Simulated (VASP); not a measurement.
# Ni5C2 in VASP: single point with SCAN+rVV10

Aim: the single point of Ni5C2 with SCAN+rVV10.

Program: VASP 6.6.1. These are calculated values, not measurements. Logs are shortened: lines on timing, memory, paths and dates and some standing lists are left out, and cuts for length are marked.

**1. Starting point**

The cell holds a slab with vacuum, 7 atoms: a = 2.492 Å, b = 2.492 Å, c = 23.086 Å, α = 90.00°, β = 90.00°, γ = 120.00°.

The cell was built by a generator and needn't be a form met in nature.

**2. Single point, SCAN+rVV10, collinear spin, ferromagnetic start**

Contents of INCAR:

```
PREC = Accurate
ENCUT = 520
EDIFF = 1E-7
ISMEAR = -1
SIGMA = 0.05
LREAL = False
LASPH = True
NELM = 150
ALGO = Normal
ISIF = 2
LWAVE = False
LCHARG = False
ISPIN = 2
MAGMOM = 1 1 1 1 1 0 0
LORBIT = 11
LMAXMIX = 4
METAGGA = SCAN
LMIXTAU = True
LUSE_VDW = True
IVDW_NL = 2
BPARAM = 15.7
CPARAM = 0.0093
NBANDS = 42
```

Contents of KPOINTS:

```
Automatic mesh
0
Gamma
  12 12 1
```

Contents of POSCAR:

```
Ni5C2
1.0
    2.4920000000      0.0000000000      0.0000000000
   -1.2460000000      2.1581353062      0.0000000000
    0.0000000000      0.0000000000     23.0860000000
Ni C
5 2
Direct
    0.0000000000      0.0000000000      0.2815559213
    0.3333333333      0.6666666667      0.3696612666
    0.6666666667      0.3333333333      0.4577666118
    0.0000000000      0.0000000000      0.5458719570
    0.3333333333      0.6666666667      0.6339773023
    0.3333333333      0.6666666667      0.7184440787
    0.6666666667      0.3333333333      0.7184440787
```

Potentials or basis: VASP PAW PBE potentials, release 64 (Ni, C).

Launch:

```console
cat potpaw_PBE.64/Ni/POTCAR potpaw_PBE.64/C/POTCAR > POTCAR
mpirun -np 1 vasp_std > vasp.out
```

OUTCAR:

```text
PREC = Accurate
   ENCUT = 520
   EDIFF = 1E-7
   ISMEAR = -1
   LREAL = False
   LASPH = True
   NELM = 150
   ISIF = 2
   ISPIN = 2
   LORBIT = 11
   METAGGA = SCAN
   IVDW_NL = 2
   BPARAM = 15.7

 ion  position               nearest neighbor table
   1  0.000  0.000  0.282-   2 2.49   2 2.49   2 2.49
   2  0.333  0.667  0.370-   3 2.49   3 2.49   3 2.49   1 2.49   1 2.49   1 2.49
   3  0.667  0.333  0.458-   2 2.49   2 2.49   4 2.49   4 2.49   4 2.49   2 2.49
   4  0.000  0.000  0.546-   3 2.49   3 2.49   3 2.49   5 2.49   5 2.49   5 2.49
   5  0.333  0.667  0.634-   6 1.95   7 2.42   7 2.42   7 2.42   4 2.49   4 2.49   4 2.49
   6  0.333  0.667  0.718-   7 1.44   7 1.44   7 1.44   5 1.95
   7  0.667  0.333  0.718-   6 1.44   6 1.44   6 1.44   5 2.42   5 2.42   5 2.42

  LATTYP: Found a hexagonal cell.
 ALAT       =     2.4920000000
 C/A-ratio  =     9.2640449438

  Lattice vectors:

 A1 = (   2.4920000000,   0.0000000000,   0.0000000000)
 A2 = (  -1.2460000000,   2.1581353062,   0.0000000000)
 A3 = (   0.0000000000,   0.0000000000,  23.0860000000)

Analysis of symmetry for initial positions (statically):
=====================================================================
 Subroutine PRICEL returns:
 Original cell was already a primitive cell.

 Routine SETGRP: Setting up the symmetry group for a
 hexagonal supercell.

 Subroutine GETGRP returns: Found  6 space group operations
 (whereof  6 operations were pure point group operations)
 out of a pool of 24 trial point group operations.

The static configuration has the point symmetry C_3v.

Analysis of symmetry for dynamics (positions and initial velocities):
=====================================================================
 Subroutine PRICEL returns:
 Original cell was already a primitive cell.

 Routine SETGRP: Setting up the symmetry group for a
 hexagonal supercell.

 Subroutine GETGRP returns: Found  6 space group operations
 (whereof  6 operations were pure point group operations)
 out of a pool of 24 trial point group operations.

The dynamic configuration has the point symmetry C_3v.

Analysis of structural, dynamic, and magnetic symmetry:
=====================================================================
 Subroutine PRICEL returns:
 Original cell was already a primitive cell.

 Routine SETGRP: Setting up the symmetry group for a
 hexagonal supercell.

 Subroutine GETGRP returns: Found  6 space group operations
 (whereof  6 operations were pure point group operations)
 out of a pool of 24 trial point group operations.

The overall configuration has the point symmetry C_3v.

 Subroutine INISYM returns: Found  6 space group operations
 (whereof  6 operations are pure point group operations),
 and found     1 'primitive' translations

----------------------------------------------------------------------------------------

                                     Primitive cell

  volume of cell :     124.1582

  direct lattice vectors                    reciprocal lattice vectors
     2.492000000  0.000000000  0.000000000     0.401284109  0.231681488  0.000000000
    -1.246000000  2.158135306  0.000000000     0.000000000  0.463362977  0.000000000
     0.000000000  0.000000000 23.086000000     0.000000000  0.000000000  0.043316296

  length of vectors
     2.492000000  2.492000000 23.086000000     0.463362977  0.463362977  0.043316296

  position of ions in fractional coordinates (direct lattice)
     0.000000000  0.000000000  0.281555921
     0.333333333  0.666666667  0.369661267
     0.666666667  0.333333333  0.457766612
     0.000000000  0.000000000  0.545871957
     0.333333333  0.666666667  0.633977302
     0.333333333  0.666666667  0.718444079
     0.666666667  0.333333333  0.718444079

  ion indices of the primitive-cell ions
   primitive index   ion index
                 1           1
                 2           2
                 3           3
                 4           4
                 5           5
                 6           6
                 7           7

----------------------------------------------------------------------------------------
[... 47 lines left out ...]
   number of dos      NEDOS =    301   number of ions     NIONS =      7
   total plane-waves  NPLWV =  72000
   dimension x,y,z NGX =    20 NGY =   20 NGZ =  180
   dimension x,y,z NGXF=    40 NGYF=   40 NGZF=  360
   ions per type =               5   2
   NGX,Y,Z   is equivalent  to a cutoff of  13.34, 13.34, 12.96 a.u.
   NGXF,Y,Z  is equivalent  to a cutoff of  26.68, 26.68, 25.92 a.u.
 SYSTEM =  unknown system
   PREC   = accura    normal or accurate (medium, high low for compatibility)
   ISTART =      0    job   : 0-new  1-cont  2-samecut
   ICHARG =      2    charge: 1-file 2-atom 10-const
   ISPIN  =      2    spin polarized calculation?
   LNONCOLLINEAR =      F non collinear calculations
   LSORBIT =      F    spin-orbit coupling
   LASPH  =      T    aspherical Exc in radial PAW
   ENCUT  =  520.0 eV  38.22 Ry    6.18 a.u.   4.63  4.63 42.92*2*pi/ulx,y,z
   NELM   =    150;   NELMIN=  2; NELMDL= -5     # of ELM steps
   EDIFF  = 0.1E-06   stopping-criterion for ELM
   LREAL  =      F    real-space projection
   EDIFFG = 0.1E-05   stopping-criterion for IOM
   NSW    =      0    number of steps for IOM
   IBRION =     -1    ionic relax: 0-MD 1-quasi-New 2-CG
   NFREE  =      0    steps in history (QN), initial steepest desc. (CG)
   ISIF   =      2    stress and relaxation
   ISYM   =      2    0-nonsym 1-usesym 2-fastsym
   POTIM  = 0.5000    time-step for ionic-motion
   TEBEG  =    0.0;   TEEND  =   0.0 temperature during run
   PSTRESS=    0.0 pullay stress
   NELECT =      58.0000    total number of electrons
   NUPDOWN=      -1.0000    fix difference up-down
   EMIN   =  10.00;   EMAX   =-10.00  energy-range for DOS
   EFERMI =   0.00;   METHOD = LEGACY
   ISMEAR =    -1;   SIGMA  =   0.05  broadening in eV -4-tet -1-fermi 0-gaus
   EFERMI_NEDOS =   21; number of points for ismear=-14 and -15
   IALGO  =     38    algorithm
   IMIX   =      4    mixing-type and parameters
     AMIX     =   0.40;   BMIX     =  1.00
     AMIX_MAG =   1.60;   BMIX_MAG =  1.00
  volume/ion in A,a.u.               =      17.74       119.69
  Fermi-wavevector in a.u.,A,eV,Ry     =   1.270259  2.400442 21.953797  1.613559
  Thomas-Fermi vector in A             =   2.403256
   LORBIT       =     11    0 simple, 1 ext, 2 COOP (PROOUT), +10 PAW based schemes
   METAGGA = SCAN    functional components
   LHFCALC =     F    Hartree Fock is set to
   AEXX    =    0.0000 exact exchange contribution
   IVDW_NL    =     2    kernel type
   BPARAM     =15.7000
   IVDW    =     0    specifies the selected vdW correction
   LEPSILON=     F    determine dielectric tensor
   LRPA    =     F    only Hartree local field effects (RPA)
 spin polarized calculation
  energy-cutoff  :      520.00
  volume of cell :      124.16
 maximum number of plane-waves:      3374
 NGX is ok and might be reduce to    20
   NGX =  9   NGY =  9   NGZ = 85

 number of electron      58.0000013 magnetization       3.7448214

 Free energy of the ion-electron system (eV)
  ---------------------------------------------------
  ext. energy  EPLUGINS =         0.00000000
  ---------------------------------------------------
  free energy    TOTEN  =       -98.39717575 eV

  energy without entropy =      -98.37375413  energy(sigma->0) =      -98.38546494

 E-fermi :   3.2286     XC(G=0):  -8.3153

 val. band max:        3.2253691850   @ k =   0.1667   0.1667   0.0000
 cond. band min:       3.2558435088   @ k =   0.0833   0.0833   0.0000
 fundamental gap:      0.0304743238
 Fermi energy:         3.2286225561

 spin component 1

 k-point     1 :       0.0000    0.0000    0.0000
  band No.  band energies     occupation
      1     -18.7863      1.00000
      2      -7.3217      1.00000
      3      -5.9372      1.00000
      4      -4.9104      1.00000
      5      -3.3973      1.00000
      6      -2.4536      1.00000
[... 825 lines left out ...]
     40      11.6463      0.00000
     41      12.5157      0.00000
 Fermi energy:         3.2286225561

 spin component 2

 k-point     1 :       0.0000    0.0000    0.0000
  band No.  band energies     occupation
      1     -18.7578      1.00000
      2      -7.3777      1.00000
      3      -6.1887      1.00000
      4      -5.1006      1.00000
      5      -3.5407      1.00000
      6      -2.2908      1.00000
[... 825 lines left out ...]
     40      11.9639      0.00000
     41      12.9979      0.00000
 [bands above 41 left out]

------------------------ aborting loop because EDIFF is reached ----------------------------------------

  FORCE on cell =-STRESS in cart. coord.  units (eV):
  Direction    XX          YY          ZZ          XY          YZ          ZX
  --------------------------------------------------------------------------------------
  -------------------------------------------------------------------------------------
  Total       -3.3029147     -3.3029147     -0.5241906      0.0000000     -0.0000000      0.0000000
  in kB      -42.6218735    -42.6218735     -6.7643245      0.0000000     -0.0000000      0.0000000
  external PRESSURE =     -30.6693572 kB  Pullay stress =       0.0000000 kB

 VOLUME and BASIS-vectors are now :
 -----------------------------------------------------------------------------
  energy-cutoff  :      520.00
  volume of cell :      124.16
      direct lattice vectors                 reciprocal lattice vectors
     2.492000000  0.000000000  0.000000000     0.401284109  0.231681488  0.000000000
    -1.246000000  2.158135306  0.000000000     0.000000000  0.463362977  0.000000000
     0.000000000  0.000000000 23.086000000     0.000000000  0.000000000  0.043316296

 POSITION                                       TOTAL-FORCE (eV/Angst)
 -----------------------------------------------------------------------------------
      0.00000      0.00000      6.50000        -0.000000      0.000000      0.413462
     -0.00000      1.43876      8.53400        -0.000000      0.000000     -0.031577
      1.24600      0.71938     10.56800         0.000000     -0.000000     -0.086424
      0.00000      0.00000     12.60200        -0.000000      0.000000      0.063098
     -0.00000      1.43876     14.63600         0.000000     -0.000000     -1.325928
     -0.00000      1.43876     16.58600        -0.000000      0.000000      0.887487
      1.24600      0.71938     16.58600        -0.000000      0.000000      0.079882
 -----------------------------------------------------------------------------------
    total drift:                                0.000033     -0.000018      0.034448

  FREE ENERGIE OF THE ION-ELECTRON SYSTEM (eV)
  ---------------------------------------------------
  free  energy   TOTEN  =       -98.3971757528 eV

  energy  without entropy=      -98.3737541305  energy(sigma->0) =      -98.38546494

 total charge

# of ion       s       p       d       tot
------------------------------------------
    1        0.509   0.407   8.284   9.200
    2        0.515   0.530   8.241   9.286
    3        0.513   0.519   8.326   9.358
    4        0.517   0.542   8.232   9.291
    5        0.490   0.563   8.431   9.484
    6        0.860   1.804   0.000   2.665
    7        0.865   1.745   0.000   2.609
--------------------------------------------------
tot          4.269   6.110  41.514  51.892

 magnetization (x)

# of ion       s       p       d       tot
------------------------------------------
    1       -0.007  -0.039   0.854   0.808
    2       -0.005  -0.048   0.996   0.943
    3       -0.015  -0.053   0.699   0.631
    4       -0.004  -0.037   0.972   0.931
    5       -0.016  -0.050   0.595   0.529
    6       -0.007  -0.062   0.000  -0.070
    7        0.009   0.071   0.000   0.079
--------------------------------------------------
tot         -0.045  -0.218   4.116   3.853
```

Run time: 65 min. Hardware: 1 thread of AMD EPYC 9R45 (Zen 5), shared host; peak memory 0.67 GiB.

What came out:

| Quantity | Value |
| --- | --- |
| Free energy | -98.3972 eV |
| Largest force | 1.326 eV/Å |
| Band gap on the k mesh | none (metal or under the smearing width) |
| Net moment | 3.74 μB per cell |
| Site moments | Ni +0.81, +0.94, +0.63, +0.93, +0.53; C -0.07, +0.08 μB |
| Valence electrons inside the program's atomic spheres | Ni 9.20, 9.29, 9.36, 9.48; C 2.67, 2.61 |

Forces in eV/Å, atoms in the order of the input:
```
Ni   0.000  0.000  0.413
Ni   0.000  0.000 -0.032
Ni   0.000  0.000 -0.086
Ni   0.000  0.000  0.063
Ni   0.000  0.000 -1.326
C    0.000  0.000  0.887
C    0.000  0.000  0.080
```

Caveat: the PAW data sets were made with another functional, which shifts forces and pressure a little.
